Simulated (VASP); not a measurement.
Output of a VASP run:

### OSZICAR
```
...
       N       E                     dE             d eps       ncg     rms          rms(c)
DAV:   1    -0.131769687688E+02   -0.28625E-02   -0.55370E+00  1633   0.206E+01    0.374E+00
DAV:   2    -0.129658705897E+02    0.21110E+00   -0.14414E+00  1570   0.115E+01    0.188E+00
DAV:   3    -0.129239415115E+02    0.41929E-01   -0.13301E-01  1549   0.380E+00    0.794E-01
DAV:   4    -0.129162295291E+02    0.77120E-02   -0.22860E-02  1696   0.842E-01    0.281E-01
DAV:   5    -0.129145963925E+02    0.16331E-02   -0.48029E-03  1696   0.544E-01    0.366E-01
DAV:   6    -0.129146817976E+02   -0.85405E-04   -0.64250E-04  1627   0.181E-01    0.178E-01
DAV:   7    -0.129146402848E+02    0.41513E-04   -0.14681E-04  1570   0.117E-01    0.965E-02
DAV:   8    -0.129146419382E+02   -0.16534E-05   -0.16202E-05  1823   0.281E-02    0.629E-03
DAV:   9    -0.129146416535E+02    0.28471E-06   -0.75834E-07  1801   0.849E-03    0.215E-03
DAV:  10    -0.129146414893E+02    0.16424E-06   -0.94602E-08   841   0.216E-03    0.193E-03
DAV:  11    -0.129146415158E+02   -0.26572E-07   -0.95429E-09   771   0.778E-04
  11 F= -.50386916E+01 E0= -.50389439E+01  d E =-.123908E-01
       N       E                     dE             d eps       ncg     rms          rms(c)
DAV:   1    -0.129120776655E+02    0.25638E-02   -0.32659E-04  1682   0.158E-01    0.275E-02
DAV:   2    -0.129120657135E+02    0.11952E-04   -0.79629E-05  1584   0.888E-02    0.147E-02
DAV:   3    -0.129120637256E+02    0.19879E-05   -0.70687E-06  1591   0.272E-02    0.752E-03
DAV:   4    -0.129120636371E+02    0.88460E-07   -0.12176E-06  1668   0.615E-03    0.273E-03
DAV:   5    -0.129120638059E+02   -0.16882E-06   -0.31085E-07  1072   0.432E-03    0.271E-03
DAV:   6    -0.129120639097E+02   -0.10373E-06   -0.51000E-08   750   0.179E-03    0.136E-03
DAV:   7    -0.129120638800E+02    0.29711E-07   -0.11846E-08   750   0.106E-03
  12 F= -.50386958E+01 E0= -.50389471E+01  d E =-.123950E-01
       N       E                     dE             d eps       ncg     rms          rms(c)
DAV:   1    -0.129104149694E+02    0.16489E-02   -0.17761E-01  1556   0.305E+00    0.303E-01
DAV:   2    -0.129084035370E+02    0.20114E-02   -0.67733E-03  1731   0.713E-01    0.175E-01
DAV:   3    -0.129080195811E+02    0.38396E-03   -0.85727E-04  1759   0.259E-01    0.787E-02
DAV:   4    -0.129079021821E+02    0.11740E-03   -0.32664E-04  1780   0.137E-01    0.446E-02
DAV:   5    -0.129079027665E+02   -0.58440E-06   -0.27473E-05  1661   0.384E-02    0.194E-02
DAV:   6    -0.129079024628E+02    0.30374E-06   -0.30616E-06  1738   0.163E-02    0.856E-03
DAV:   7    -0.129079025305E+02   -0.67742E-07   -0.68855E-07  1682   0.625E-03
  13 F= -.50411078E+01 E0= -.50413814E+01  d E =-.241209E-02
       N       E                     dE             d eps       ncg     rms          rms(c)
DAV:   1    -0.129043705703E+02    0.35319E-02   -0.19756E-01  1556   0.322E+00    0.316E-01
DAV:   2    -0.129021288958E+02    0.22417E-02   -0.73881E-03  1738   0.743E-01    0.184E-01
DAV:   3    -0.129017006479E+02    0.42825E-03   -0.92817E-04  1773   0.264E-01    0.830E-02
DAV:   4    -0.129015740224E+02    0.12663E-03   -0.34844E-04  1780   0.141E-01    0.465E-02
DAV:   5    -0.129015747768E+02   -0.75437E-06   -0.29654E-05  1647   0.394E-02    0.204E-02
DAV:   6    -0.129015745011E+02    0.27574E-06   -0.31804E-06  1731   0.166E-02    0.930E-03
DAV:   7    -0.129015745688E+02   -0.67766E-07   -0.72978E-07  1661   0.649E-03
  14 F= -.50420277E+01 E0= -.50423042E+01  d E =-.333196E-02
```

**OUTCAR**
```
------------------------ aborting loop because EDIFF is reached ----------------------------------------
  FORCE on cell =-STRESS in cart. coord.  units (eV):
  Direction    XX          YY          ZZ          XY          YZ          ZX
  --------------------------------------------------------------------------------------
  Total        7.8685085      7.8685043      7.8511486      0.0000000      0.0000000      0.0000000
  in kB      200.2280449    200.2279382    199.7862913      0.0000000      0.0000000      0.0000000
  external PRESSURE =       0.0807581 kB  Pullay stress =     200.0000000 kB
  volume of cell :       62.96
      direct lattice vectors                 reciprocal lattice vectors
     1.969902179 -3.411969751  0.000000000     0.253819710 -0.146542917  0.000000000
     1.969902179  3.411969751 -0.000000000     0.253819710  0.146542917 -0.000000000
    -0.000000000  0.000000000  4.683799174    -0.000000000  0.000000000  0.213501895
  FREE ENERGIE OF THE ION-ELECTRON SYSTEM (eV)
  ---------------------------------------------------
  free  energy   TOTEN  =       -12.9015745688 eV

  energy  without entropy=      -12.9024039479  energy(sigma->0) =      -12.90185103
  enthalpy is  TOTEN    =        -5.0420277137 eV   P V=        7.8595468551

 reached required accuracy - stopping structural energy minimisation
```
(Selected blocks of OUTCAR.)

File POSCAR:
```
PtTe2
1
    2.0420442728    -3.5369240395     0.0000000000
    2.0420442728     3.5369240395     0.0000000000
    0.0000000000     0.0000000000     5.3828961493
Te Pt
2 1
Direct
  0.3333330000   0.6666670000   0.2532536972
  0.6666670000   0.3333330000   0.7467463028
  1.0000000000   0.0000000000   0.0000000000
```

Task: Write an INCAR and KPOINTS that could have produced this output.

Result: One answer among several that fit: the input of the run itself, PBE GGA, plane waves, VASP's PBE PAW potentials (set 64).

**KPOINTS**
```
Automatic mesh
0
Gamma
8 8 6
0 0 0
```

### INCAR
```
ALGO=Normal
LASPH=T
SIGMA=0.1
SYSTEM=PtTe2
LMAXMIX=6
NSW=40   ! most ionic steps
ISMEAR=1
GGA=PE
LWAVE=F
LCHARG=F
PREC=Accurate
ENCUT=480   ! plane-wave cut-off (eV)
EDIFF=1E-7   ! SCF stop (eV)
ISIF=3
PSTRESS=200   ! kbar
LREAL=F   ! projection in real space or not
IBRION=2   ! conjugate gradients
NELM=100
EDIFFG=-0.01   ! ionic stop
```

POTCAR, in this order: Te Pt (PBE.64 set). Program: vasp_std.

Energy and stress use the plane-wave basis of the starting cell.

The compound is PtTe2 in the 1T layered structure. This run relaxes it under an external pressure of 20 GPa. Symmetry was kept, so distortions that lower it aren't found.
